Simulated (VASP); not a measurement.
Here is a VASP 6.6.1 calculation.

File INCAR:

```
ALGO = Normal
EDIFF = 1E-6
ENCUT = 520
GGA = PE
ISIF = 2
ISMEAR = 0
LASPH = T
LCHARG = T
LELF = T
LREAL = F
LVHAR = T
LWAVE = F
NBANDS = 24
NELM = 100
PREC = Accurate
SIGMA = 0.1
```

Contents of KPOINTS:

```
k-points
0
Gamma
  4 4 4
```

The input POSCAR:

```
CaScC3
1.0
    4.1129316500      0.0000000000      0.0000000000
    0.0000000000      4.1129316500      0.0000000000
    0.0000000000      0.0000000000      4.1129316500
Ca Sc C
1 1 3
Direct
    0.5000000000      0.5000000000      0.5000000000
    0.0000000000      0.0000000000      0.0000000000
    0.5000000000      0.0000000000      0.0000000000
    0.0000000000      0.5000000000      0.0000000000
    0.0000000000      0.0000000000      0.5000000000
```

Potentials or basis: VASP PAW PBE potentials, release 64 (Ca_sv, Sc_sv, C).

The run is started by

```console
$ cat potpaw_PBE.64/Ca_sv/POTCAR potpaw_PBE.64/Sc_sv/POTCAR potpaw_PBE.64/C/POTCAR > POTCAR
$ mpirun -np 1 vasp_std > vasp.out
```

Estimate the pressure.

10.8 GPa.

Predict the band gap on the k mesh.

none (metal or under the smearing width).

Caveat: the k mesh is coarse (spacing up to 0.38 Å⁻¹), so the values aren't converged.

Cost: the PBE single point behind this (5 atoms in its input) took 7.7 s of wall time on one MPI rank of Intel Xeon 6975P-C (Granite Rapids). The host was shared, so the time is rough.
